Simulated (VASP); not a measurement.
These are PBE GGA, VASP's PBE PAW potentials (set 64) (plane waves; VASP 6.6.1) values and carry that method's errors.

A VASP calculation is set up with these files.

**POSCAR**
```
Rh(110) slab
2.7080520
  1.0000000040   0.0000000000   0.0000000000
  0.0000000000   1.4142134461   0.0000000000
  0.0000000000   0.0000000000  11.5824211494
Rh
12
direct
  0.0000000000   0.0000000000   0.2656677804
  0.5000000000   0.5000000000   0.3038899230
  0.0000000000   0.0000000000   0.3485839228
  0.5000000000   0.5000000000   0.3920528975
  0.0000000000   0.0000000000   0.4347146649
  0.5000000000   0.5000000000   0.4778339348
  0.0000000000   0.0000000000   0.5221660652
  0.5000000000   0.5000000000   0.5652853351
  0.0000000000   0.0000000000   0.6079471025
  0.5000000000   0.5000000000   0.6514160772
  0.0000000000   0.0000000000   0.6961100770
  0.5000000000   0.5000000000   0.7343322196
```

### KPOINTS
```
Regular mesh
0
Gamma
 10 7 1
0 0 0
```

INCAR:
```
DIPOL  =  0.5 0.5 0.5
SYSTEM  =  Rh(110) slab
ALGO  =  Normal   ! blocked Davidson
PREC  =  Normal
LDIPOL  =  .True.
LORBIT  =  11
LMAXMIX  =  4
LASPH  =  .True.   ! aspherical one-centre terms
IDIPOL  =  3
ENCUT  =  400   ! plane-wave cut-off (eV)
LCHARG  =  .False.
ISMEAR  =  1
NELM  =  100
LVHAR  =  .True.
NELMIN  =  4
EDIFF  =  1E-6
SIGMA  =  0.1   ! width (eV)
LWAVE  =  .False.
LREAL  =  .False.
GGA  =  PE   ! PBE
```

POTCAR, in this order: Rh_pv (PBE.64 set). Program: vasp_std. Read from the step before: WAVECAR.

### Question
Predict the energy per atom (σ→0), band gap (on the k-mesh).

### Answer

- energy per atom (σ→0) = -7.000 eV/atom
- band gap (on the k-mesh) = none (metal, semimetal or under 0.01 eV)

File OSZICAR:
```
...
DAV:   7    -0.839965168667E+02    0.10104E-02   -0.53944E-03  5472   0.601E-01    0.244E-01
DAV:   8    -0.839960828709E+02    0.43400E-03   -0.12998E-03  5468   0.300E-01    0.129E-01
DAV:   9    -0.839961309810E+02   -0.48110E-04   -0.30995E-04  5720   0.105E-01    0.144E-01
DAV:  10    -0.839961189680E+02    0.12013E-04   -0.10072E-04  5436   0.897E-02    0.136E-01
DAV:  11    -0.839960240228E+02    0.94945E-04   -0.73781E-05  5592   0.599E-02    0.743E-02
DAV:  12    -0.839959916056E+02    0.32417E-04   -0.44593E-05  5008   0.407E-02    0.282E-02
DAV:  13    -0.839959922468E+02   -0.64120E-06   -0.30228E-06  3684   0.805E-03
   1 F= -.83995992E+02 E0= -.83995201E+02  d E =-.237505E-02
```

The cell is a thin slab with vacuum, built from Rh (fcc): (110) face.
